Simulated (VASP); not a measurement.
VASP runs on Te₂Pt (space group P-3m1) share one base input (PBE GGA, plane waves, VASP's PBE PAW potentials (set 64)) and change the settings named in each case.

### INCAR
```
ALGO = Normal
EDIFF = 1E-6
ENCUT = 300
GGA = PE
ISIF = 2
ISMEAR = -1
LASPH = .TRUE.
LCHARG = .FALSE.
LMAXMIX = 6
LREAL = .FALSE.
LWAVE = .FALSE.
NELM = 100
PREC = Accurate
SIGMA = 0.1
SYSTEM = Te2Pt
```

File KPOINTS:
```
Automatic mesh
0
Gamma
9 9 6
0 0 0
```

File POSCAR:
```
Te2Pt
1
    4.0356380000     0.0000000000     0.0000000000
   -2.0178190000     3.4949660000     0.0000000000
    0.0000000000     0.0000000000     5.4631000000
Te Pt
2 1
Direct
  0.6666670000   0.3333330000   0.7508600000
  0.3333330000   0.6666670000   0.2491400000
  0.0000000000   0.0000000000   0.0000000000
```

POTCAR, in this order: Te Pt (PBE.64 set). Program: vasp_std.

| change | E(σ→0) (eV/atom) | pressure (GPa) | −TS (eV) |
|---|---|---|---|
| base run | -4.5197 | 2.31 | -0.0389 |
| GGA removed, POTCAR Te Pt (LDA.64 set) | -5.4391 | -3.45 | -0.0401 |
| GGA_COMPAT = .FALSE., LNONCOLLINEAR = .TRUE., LSORBIT = .TRUE., MAGMOM = 0.0 0.0 0.0 0.0 0.0 0.0 0.0 0.0 0.0, program vasp_ncl | -4.6974 | … | … |
| KPOINTS 3×3×2 Γ-centred mesh | -4.5299 | 2.57 | -0.0406 |

**Question.** Complete the blanks.

**Answer.** 
- GGA_COMPAT = .FALSE., LNONCOLLINEAR = .TRUE., LSORBIT = .TRUE., MAGMOM = 0.0 0.0 0.0 0.0 0.0 0.0 0.0 0.0 0.0, program vasp_ncl, pressure (GPa): 2.52
- GGA_COMPAT = .FALSE., LNONCOLLINEAR = .TRUE., LSORBIT = .TRUE., MAGMOM = 0.0 0.0 0.0 0.0 0.0 0.0 0.0 0.0 0.0, program vasp_ncl, −TS (eV): -0.0413

Energies of different potentials or functionals have different zeros.  Unless said otherwise, spin-orbit coupling is left out, though it shifts the bands of the heavy elements here. At 300 eV the pressure can carry a Pulay error.

Left out are runs that ran out of time, are held back, or changed the cell or the kind of run, fixed moments of cells without a moment, rows past the twelfth, gaps on odd meshes, pressures of charged cells and columns that move by less than the noise.

The structure comes from a computed database's Te2Pt entry; how it stands against other phases isn't given here. The cell was not relaxed at this level, its lattice was scaled by up to 2.5 %.
